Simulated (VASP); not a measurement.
# Fe3Ge with SCAN: from relaxation to properties, part 2 of 8

Wanted: the relaxed cell of Fe3Ge and its properties. The start is a cell from a database of measured crystal structures.

VASP 6.6.1, plane waves and PAW; the level of theory is named at each step.

Still holding for the runs below: The magnetic state follows from one typed start and may not be the lowest. The k-mesh is coarse for a metal.

So far, moment of the cell, from the last line of the log (μB): step 2 (relaxing cell and atoms (SCAN)) 14.8.

### 3. Second relaxation

Level of this step: SCAN, spin-polarised from a ferromagnetic start; plane waves and PAW (Fe, Ge_d) (VASP).

A relaxation keeps the plane waves of the cell it began with, so it is repeated from the new cell, on a basis made for it.

Contents of INCAR:

```
SYSTEM = Fe3Ge
PREC = Accurate
ENCUT = 410
EDIFF = 1E-06
NELM = 100
ISMEAR = 1
SIGMA = 0.2
LREAL = .FALSE.
ALGO = Normal
METAGGA = SCAN
LASPH = .TRUE.
NBANDS = 62
ISPIN = 2
MAGMOM = 3 3 3 3 3 3 0 0
LMAXMIX = 4
LORBIT = 11
LWAVE = .FALSE.
LCHARG = .FALSE.
KPAR = 4
IBRION = 2
NSW = 60
ISIF = 3
EDIFFG = -0.01
```

Contents of POSCAR:

```
Fe3Ge
1.0
    5.1242062926      0.0000000000      0.0000000000
   -2.5621031463      4.4376928237      0.0000000000
    0.0000000000      0.0000000000      4.1980405862
Fe Ge
6 2
Direct
    0.8388153241      0.6776306482      0.2500000000
    0.1611846759      0.8388153241      0.7500000000
    0.3223693518      0.1611846759      0.2500000000
    0.1611846759      0.3223693518      0.7500000000
    0.8388153241      0.1611846759      0.2500000000
    0.6776306482      0.8388153241      0.7500000000
    0.3333333333      0.6666666667      0.2500000000
    0.6666666667      0.3333333333      0.7500000000
```

Contents of KPOINTS:

```
Automatic mesh
0
Gamma
5 5 5
0 0 0
```

Potentials, in the order of the species: Fe and Ge_d (PBE family, release 64).

Command:

```
$ mpirun -np 4 vasp_std
```

Output:

```text
[banner, memory and clock lines left out]
running    4 mpi-ranks, on    1 nodes
 distrk:  each k-point on    1 cores,    4 groups
 distr:  one band on    1 cores,    1 groups

 POSCAR found type information on POSCAR FeGe
 POSCAR found :  2 types and       8 ions
 [... a notice as in an earlier step ...]

 LDA part: xc-table for (None), standard interpolation
 POSCAR, INCAR and KPOINTS ok, starting setup
 FFT: planning ... GRIDC
 FFT: planning ... GRID_SOFT
 FFT: planning ... GRID
 WAVECAR not read
 entering main loop
       N       E                     dE             d eps       ncg     rms          rms(c)
DAV:   1     0.651926193063E+03    0.65193E+03   -0.26459E+04  4434   0.246E+03
DAV:   2    -0.194686068725E+02   -0.67139E+03   -0.61538E+03  3720   0.603E+02
DAV:   3    -0.149724456521E+03   -0.13026E+03   -0.11935E+03  3732   0.191E+02
DAV:   4    -0.158987370196E+03   -0.92629E+01   -0.91794E+01  4268   0.599E+01
DAV:   5    -0.159139166615E+03   -0.15180E+00   -0.15174E+00  4154   0.814E+00    0.323E+01
DAV:   6    -0.151071555996E+03    0.80676E+01   -0.71714E+01  4328   0.846E+01    0.235E+01
DAV:   7    -0.147781677610E+03    0.32899E+01   -0.12712E+01  4298   0.384E+01    0.115E+01
DAV:   8    -0.147777512112E+03    0.41655E-02   -0.13342E+00  4002   0.678E+00    0.496E+00
DAV:   9    -0.147731009275E+03    0.46503E-01   -0.32668E-01  4360   0.388E+00    0.158E+00
DAV:  10    -0.147752335329E+03   -0.21326E-01   -0.64571E-02  4136   0.165E+00    0.793E-01
DAV:  11    -0.147755268032E+03   -0.29327E-02   -0.23016E-02  4708   0.115E+00    0.233E-01
DAV:  12    -0.147754060619E+03    0.12074E-02   -0.42939E-03  3966   0.397E-01    0.830E-02
DAV:  13    -0.147754159895E+03   -0.99276E-04   -0.52663E-04  4166   0.145E-01    0.397E-02
DAV:  14    -0.147753820055E+03    0.33984E-03   -0.12985E-04  3994   0.729E-02    0.214E-02
DAV:  15    -0.147753754145E+03    0.65910E-04   -0.26882E-05  4040   0.352E-02    0.690E-03
DAV:  16    -0.147753608725E+03    0.14542E-03   -0.76775E-06  4014   0.168E-02    0.286E-03
DAV:  17    -0.147753639403E+03   -0.30678E-04   -0.18515E-06  3306   0.878E-03    0.107E-03
DAV:  18    -0.147753647182E+03   -0.77790E-05   -0.75889E-07  2668   0.519E-03    0.779E-04
DAV:  19    -0.147753661274E+03   -0.14093E-04   -0.51418E-07  2464   0.367E-03    0.673E-04
DAV:  20    -0.147753657952E+03    0.33227E-05   -0.15746E-07  2130   0.257E-03    0.323E-04
DAV:  21    -0.147753656997E+03    0.95443E-06   -0.10362E-07  2088   0.169E-03
   1 F= -.14775366E+03 E0= -.14775486E+03  d E =-.147754E+03  mag=    14.7568
 curvature:   0.00 expect dE= 0.000E+00 dE for cont linesearch  0.000E+00
 trial: gam= 0.00000 g(F)=  0.224E-04 g(S)=  0.236E-05 ort = 0.000E+00 (trialstep = 0.100E+01)
 search vector abs. value=  0.247E-04
 reached required accuracy - stopping structural energy minimisation
```

The job ended after 3.2 min (4 MPI ranks of Intel Xeon Platinum 8259CL at 2.50GHz (Skylake/Cascade Lake), shared host; peak memory 1.1 GiB; 11 min of CPU time).

OUTCAR, selected parts (step 3):

```text
  LATTYP: Found a hexagonal cell.
 ALAT       =     5.1242062926
 C/A-ratio  =     0.8192567486

 Found     15 irreducible k-points:

   ENCUT  =  410.0 eV  30.13 Ry    5.49 a.u.   8.46  8.46  6.93*2*pi/ulx,y,z

   NELECT =      76.0000    total number of electrons

 E-fermi :   7.4580

 spin component 1
 k-point     1 :       0.0000    0.0000    0.0000
  band No.  band energies     occupation
    ...
     42       6.3423      1.00000
     43       6.3984      1.00000
     44       6.4845      1.00000
     45       7.1134      1.01755
     46       7.1134      1.01755
     47       7.9462     -0.00150
     48       7.9465     -0.00149
     49       9.7234     -0.00000
     50      10.6654     -0.00000
     51      13.4806      0.00000
    ...

 k-point     2 :       0.2000    0.0000    0.0000
  band No.  band energies     occupation
    ...
     41       6.1926      1.00000
     42       6.2381      1.00000
     43       6.3150      1.00000
     44       6.3590      1.00000
     45       7.0991      1.01464
     46       7.6747     -0.03174
     47       8.5297     -0.00000
     48       9.3008     -0.00000
     49       9.9680     -0.00000
     50      10.4672     -0.00000
    ...

 k-point     3 :       0.4000    0.0000    0.0000
  band No.  band energies     occupation
    ...
     40       5.5255      1.00000
     41       5.6294      1.00000
     42       6.2988      1.00000
     43       6.3039      1.00000
     44       7.1856      1.03306
     45       7.7717     -0.02453
     46       8.6233     -0.00000
     47       9.3668     -0.00000
     48       9.4488     -0.00000
     49       9.7439     -0.00000
    ...

 k-point     4 :       0.2000    0.2000    0.0000
  band No.  band energies     occupation
    ...
     40       5.5253      1.00000
     41       6.0032      1.00000
     42       6.1272      1.00000
     43       6.3084      1.00000
     44       7.3510      0.88893
     45       7.6428     -0.01528
     46       7.7387     -0.03166
     47       9.5472     -0.00000
     48       9.5942     -0.00000
     49      10.0522     -0.00000
    ...

  Total       -0.0106877     -0.0106877      0.0127315      0.0000000     -0.0000000      0.0000000
  in kB       -0.1793763     -0.1793763      0.2136784      0.0000000     -0.0000000      0.0000000
  external PRESSURE =      -0.0483581 kB  Pullay stress =       0.0000000 kB

  energy-cutoff  :      410.00
  volume of cell :       95.46
      direct lattice vectors                 reciprocal lattice vectors
     5.124206293  0.000000000  0.000000000     0.195152174  0.112671160  0.000000000
    -2.562103146  4.437692824  0.000000000     0.000000000  0.225342321  0.000000000
     0.000000000  0.000000000  4.198040586     0.000000000  0.000000000  0.238206368

 POSITION                                       TOTAL-FORCE (eV/Angst)
 -----------------------------------------------------------------------------------
      2.56210      3.00712      1.04951         0.000000     -0.008794     -0.000000
     -1.32319      3.72240      3.14853         0.007616     -0.004397     -0.000000
      1.23892      0.71529      1.04951         0.007616      0.004397      0.000000
      0.00000      1.43058      3.14853        -0.000000      0.008794      0.000000
      3.88529      0.71529      1.04951        -0.007616      0.004397      0.000000
      1.32319      3.72240      3.14853        -0.007616     -0.004397     -0.000000
     -0.00000      2.95846      1.04951         0.000000     -0.000000      0.000000
      2.56210      1.47923      3.14853        -0.000000     -0.000000     -0.000000
 -----------------------------------------------------------------------------------
    total drift:                               -0.000000      0.000000      0.000000

  FREE ENERGIE OF THE ION-ELECTRON SYSTEM (eV)
  ---------------------------------------------------
  free  energy   TOTEN  =      -147.7536569972 eV

  energy  without entropy=     -147.7572733221  energy(sigma->0) =     -147.75486244

 total charge
# of ion       s       p       d       tot
------------------------------------------
    1        0.446   0.543   6.285   7.274
    2        0.446   0.543   6.285   7.274
    3        0.446   0.543   6.285   7.274
    4        0.446   0.543   6.285   7.274
    5        0.446   0.543   6.285   7.274
    6        0.446   0.543   6.285   7.274
    7        1.086   1.351  10.091  12.528
    8        1.086   1.351  10.091  12.528
--------------------------------------------------
tot          4.848   5.960  57.890  68.699

 magnetization (x)
# of ion       s       p       d       tot
------------------------------------------
    1       -0.002  -0.022   2.541   2.517
    2       -0.002  -0.022   2.541   2.517
    3       -0.002  -0.022   2.541   2.517
    4       -0.002  -0.022   2.541   2.517
    5       -0.002  -0.022   2.541   2.517
    6       -0.002  -0.022   2.541   2.517
    7       -0.012  -0.126   0.006  -0.132
    8       -0.012  -0.126   0.006  -0.132
--------------------------------------------------
tot         -0.038  -0.382  15.259  14.839

[... 5 parts as in an earlier step ...]

[... 11 further parts left out ...]
```

CONTCAR:

```
Fe3Ge
   1.00000000000000
     5.1242062926000003    0.0000000000000000    0.0000000000000000
    -2.5621031463000001    4.4376928237000000    0.0000000000000000
     0.0000000000000000    0.0000000000000000    4.1980405862000003
  Fe              Ge
     6     2
Direct
     0.8388153240999969    0.6776306482000010    0.2500000000000000
     0.1611846759000031    0.8388153240999969    0.7500000000000000
     0.3223693517999990    0.1611846759000031    0.2500000000000000
     0.1611846759000031    0.3223693517999990    0.7500000000000000
     0.8388153240999969    0.1611846759000031    0.2500000000000000
     0.6776306482000010    0.8388153240999969    0.7500000000000000
     0.3333333332999970    0.6666666667000030    0.2500000000000000
     0.6666666667000030    0.3333333332999970    0.7500000000000000
```

Little changed from the start: no atom moved by 0.005 Å and no cell edge by 0.1 %.

Numbers from this step:

```
free energy (TOTEN)             : -147.7537 eV
energy at zero smearing         : -147.7549 eV
pressure                        : -0.004836 GPa
SCF cycles over all ionic steps : 21
```

It ends with a largest force of 0.009 eV/Å and a pressure of 0.00 GPa. The volume moved by under 0.01 %: the run met its threshold at the first step.

### 4. Density, ELF and potential (SCAN)

The relaxed cell gets a fresh self-consistent run, on a basis set for its own volume, to fix the density and to check the remaining stress.

INCAR, as its differences from that of step 3:

```diff
@@ -17,7 +17,5 @@
 LWAVE = .FALSE.
-LCHARG = .FALSE.
-KPAR = 4
-IBRION = 2
-NSW = 60
-ISIF = 3
-EDIFFG = -0.01
+LCHARG = .TRUE.
+ISIF = 2
+LELF = .TRUE.
+LVHAR = .TRUE.
```

POSCAR is that of step 3.

KPOINTS is that of step 3.

Command:

```
$ mpirun -np 4 vasp_std
```

Output:

```text
[banner, memory and clock lines left out]
running    4 mpi-ranks, on    1 nodes
 distrk:  each k-point on    4 cores,    1 groups
 distr:  one band on    1 cores,    4 groups

 POSCAR found type information on POSCAR FeGe
 POSCAR found :  2 types and       8 ions
 [... a notice as in an earlier step ...]

 LDA part: xc-table for (None), standard interpolation
|                                                                             |
|           W    W    AA    RRRRR   N    N  II  N    N   GGGG   !!!           |
|           W    W   A  A   R    R  NN   N  II  NN   N  G    G  !!!           |
|           W    W  A    A  R    R  N N  N  II  N N  N  G       !!!           |
|           W WW W  AAAAAA  RRRRR   N  N N  II  N  N N  G  GGG   !            |
|           WW  WW  A    A  R   R   N   NN  II  N   NN  G    G                |
|           W    W  A    A  R    R  N    N  II  N    N   GGGG   !!!           |
|                                                                             |
|     The number of bands has been changed from the values supplied in        |
|     The orbitals not found in the WAVECAR file will be initialized with     |
|     random numbers, which is usually adequate. For correlated               |
|     calculations, however, you should redo the groundstate calculation.     |
|     I found NBANDS = 62. Now, NBANDS = 64.                                  |
|                                                                             |

 POSCAR, INCAR and KPOINTS ok, starting setup
 FFT: planning ... GRIDC
 FFT: planning ... GRID_SOFT
 FFT: planning ... GRID
 WAVECAR not read
 entering main loop
       N       E                     dE             d eps       ncg     rms          rms(c)
DAV:   1     0.654756386145E+03    0.65476E+03   -0.25824E+04  4672   0.239E+03
DAV:   2    -0.186722260881E+02   -0.67343E+03   -0.61333E+03  3840   0.603E+02
DAV:   3    -0.149697348103E+03   -0.13103E+03   -0.12021E+03  3888   0.186E+02
DAV:   4    -0.158995385973E+03   -0.92980E+01   -0.92301E+01  4376   0.584E+01
DAV:   5    -0.159139580860E+03   -0.14419E+00   -0.14417E+00  4224   0.775E+00    0.324E+01
DAV:   6    -0.151088324845E+03    0.80513E+01   -0.66544E+01  4456   0.819E+01    0.235E+01
DAV:   7    -0.147780080300E+03    0.33082E+01   -0.11985E+01  4496   0.372E+01    0.115E+01
DAV:   8    -0.147776884477E+03    0.31958E-02   -0.12695E+00  4096   0.651E+00    0.495E+00
DAV:   9    -0.147730760378E+03    0.46124E-01   -0.31377E-01  4472   0.372E+00    0.158E+00
DAV:  10    -0.147752440318E+03   -0.21680E-01   -0.64782E-02  4192   0.161E+00    0.789E-01
DAV:  11    -0.147755345889E+03   -0.29056E-02   -0.22600E-02  4784   0.112E+00    0.231E-01
DAV:  12    -0.147754068294E+03    0.12776E-02   -0.42355E-03  4048   0.385E-01    0.828E-02
DAV:  13    -0.147754143019E+03   -0.74725E-04   -0.50598E-04  4336   0.138E-01    0.400E-02
DAV:  14    -0.147753823995E+03    0.31902E-03   -0.12707E-04  3976   0.701E-02    0.214E-02
DAV:  15    -0.147753750332E+03    0.73663E-04   -0.26589E-05  4168   0.341E-02    0.673E-03
DAV:  16    -0.147753609180E+03    0.14115E-03   -0.76821E-06  4032   0.162E-02    0.281E-03
DAV:  17    -0.147753639653E+03   -0.30472E-04   -0.18710E-06  3448   0.849E-03    0.104E-03
DAV:  18    -0.147753647263E+03   -0.76102E-05   -0.74189E-07  2696   0.504E-03    0.785E-04
DAV:  19    -0.147753661066E+03   -0.13803E-04   -0.50693E-07  2448   0.358E-03    0.681E-04
DAV:  20    -0.147753657837E+03    0.32294E-05   -0.15392E-07  2096   0.250E-03    0.353E-04
DAV:  21    -0.147753656764E+03    0.10725E-05   -0.10349E-07  2040   0.164E-03    0.231E-04
DAV:  22    -0.147753656837E+03   -0.73236E-07   -0.50897E-08  2032   0.118E-03
   1 F= -.14775366E+03 E0= -.14775486E+03  d E =0.361622E-02  mag=    14.7568
```

Elapsed: 2.7 min, on 4 MPI ranks; peak memory 0.64 GiB.

OUTCAR, selected parts (step 4):

```text
 Found     15 irreducible k-points:

   k-points           NKPTS =     15   k-points in BZ     NKDIM =     15   number of bands    NBANDS=     64

   NELECT =      76.0000    total number of electrons

 E-fermi :   7.4580

 k-point     4 :       0.2000    0.2000    0.0000
  band No.  band energies     occupation
    ...
     40       5.5253      1.00000
     41       6.0032      1.00000
     42       6.1272      1.00000
     43       6.3084      1.00000
     44       7.3510      0.88893
     45       7.6428     -0.01527
     46       7.7387     -0.03166
     47       9.5472     -0.00000
     48       9.5942     -0.00000
     49      10.0522     -0.00000
    ...

 k-point     3 :       0.4000    0.0000    0.0000
  band No.  band energies     occupation
    ...
     27       6.7493      1.00000
     28       7.0154      1.00378
     29       7.0794      1.01112
     30       7.1004      1.01488
     31       7.3999      0.73493
     32       7.5498      0.15350
     33       7.7873     -0.02094
     34       8.3672     -0.00000
     35       8.6229     -0.00000
     36       8.6410     -0.00000
    ...

  Total       -0.0094182     -0.0094182      0.0140602      0.0000000     -0.0000000      0.0000000
  in kB       -0.1580691     -0.1580691      0.2359773      0.0000000     -0.0000000      0.0000000
  external PRESSURE =      -0.0267203 kB  Pullay stress =       0.0000000 kB

 POSITION                                       TOTAL-FORCE (eV/Angst)
 -----------------------------------------------------------------------------------
      2.56210      3.00712      1.04951        -0.000000     -0.008799     -0.000000
     -1.32319      3.72240      3.14853         0.007620     -0.004399     -0.000000
      1.23892      0.71529      1.04951         0.007620      0.004399      0.000000
      0.00000      1.43058      3.14853        -0.000000      0.008799      0.000000
      3.88529      0.71529      1.04951        -0.007620      0.004399     -0.000000
      1.32319      3.72240      3.14853        -0.007620     -0.004399     -0.000000
     -0.00000      2.95846      1.04951        -0.000000     -0.000000      0.000000
      2.56210      1.47923      3.14853        -0.000000     -0.000000      0.000000
 -----------------------------------------------------------------------------------
    total drift:                               -0.000000      0.000000      0.000000

  FREE ENERGIE OF THE ION-ELECTRON SYSTEM (eV)
  ---------------------------------------------------
  free  energy   TOTEN  =      -147.7536568373 eV

  energy  without entropy=     -147.7572730580  energy(sigma->0) =     -147.75486224

[... 20 parts as in an earlier step ...]

[... 1 further part left out ...]
```

With spin, VASP writes an ELF for each channel.

This step gave:

| Property | Result |
| --- | --- |
| SCF cycles | 22 |
| bands | 64 |
| pressure | -0.002672 GPa |

Valence electrons inside each PAW sphere by angular momentum. Sphere charges, by row:

```csv
atom,s (e),p (e),d (e),tot (e)
Fe1,0.446,0.543,6.285,7.274
Fe2,0.446,0.543,6.285,7.274
Fe3,0.446,0.543,6.285,7.274
Fe4,0.446,0.543,6.285,7.274
Fe5,0.446,0.543,6.285,7.274
Fe6,0.446,0.543,6.285,7.274
Ge7,1.086,1.351,10.09,12.53
Ge8,1.086,1.351,10.09,12.53
```

Spin density in the ab plane at fractional z = 0.250, with atoms of Fe and Ge within 0.2 Å of it.

Ten even steps from '_' (0.0 e/Å³) to '@' (3.4 e/Å³), each cell a mean:
```
____________________________
____________________________
______________________..--::
____________________..++%%==
____________________==@@%%--
____________________--++--__
____________________....____
____________________________
____________________________
________..::..__________::::
______..++##--______..==##==
______==@@%%::______--@@@@--
____..++##--________==##==__
______..::__________::..____
```
Columns run along a (5.1 Å), rows up along b (5.1 Å). Atoms in or near the plane, at fractional coordinates: Fe at (0.84, 0.68), Fe at (0.32, 0.16), Fe at (0.84, 0.16), Ge at (0.33, 0.67).

Valence density in the ab plane at fractional z = 0.250, with atoms of Fe and Ge within 0.2 Å of it. It is the smooth field of the valence electrons, not physical close to the nuclei.

Ten even steps from '0' (0 e/Å³) to '9' (15 e/Å³), each cell a mean:
```
00000000000000
00000000000000
00000210000011
00015740000232
00049920001441
00046300001210
00011000000000
00000000000000
00000000000000
00000100000010
00002310000231
00024310001441
00023100001320
00000000000000
```
Columns run along a (5.1 Å), rows up along b (5.1 Å). Atoms in or near the plane, at fractional coordinates: Fe at (0.84, 0.68), Fe at (0.32, 0.16), Fe at (0.84, 0.16), Ge at (0.33, 0.67).

Electrostatic potential energy in the ab plane at fractional z = 0.250, with atoms of Fe and Ge within 0.2 Å of it. With pseudopotentials it is smooth inside the atoms' cores, unlike the true potential.

Ten even steps from '_' (-50 eV) to '@' (-1 eV), each cell a mean:
```
@@@@%%%%@@@@@@@@@@%%%%@@@@@@
%%@@@@@@@@##**%%@@@@@@@@%%%%
##@@@@%%==::::++@@@@%%##****
##@@%%==______++@@@@**++==++
%%@@**..____..##@@##++====++
@@@@==____..++@@@@##++++++##
@@@@++----**@@@@@@%%**##%%@@
@@@@%%%%%%@@@@@@@@@@@@@@@@@@
%%@@@@@@@@%%%%@@@@@@@@@@%%%%
##@@@@%%##****%%@@@@@@##****
##@@@@**++==++%%@@@@##++==++
%%@@##++====**%%@@%%++====++
@@@@##++==++##@@@@##++==++##
@@@@##****##@@@@@@##****##@@
```
Columns run along a (5.1 Å; values clipped at the 3rd and 97th percentile), rows up along b (5.1 Å). Atoms in or near the plane, at fractional coordinates: Fe at (0.84, 0.68), Fe at (0.32, 0.16), Fe at (0.84, 0.16), Ge at (0.33, 0.67).

In this run the pressure is 0.00 GPa, small enough to go on.

[end of part 2 of 8]

[Lines on the potential files, build, host, timing and source positions are cut from VASP's logs without a mark.]

[Logs are printed without paths, hosts, clocks, repeated set-up lines and the standing remarks that a program may print on its own settings, such as how far it seeks lower states.]

[Hosts, paths, dates, database ids (printed as entryN), source tags and the programs' standing remarks are cut or masked in the printed files.]

[A measured line is paired with the nearest computed mode of its activity, which favours agreement.]

[In band tables of VASP the shares of atoms and orbitals are scaled to a sum of 1 inside the atoms' spheres.]
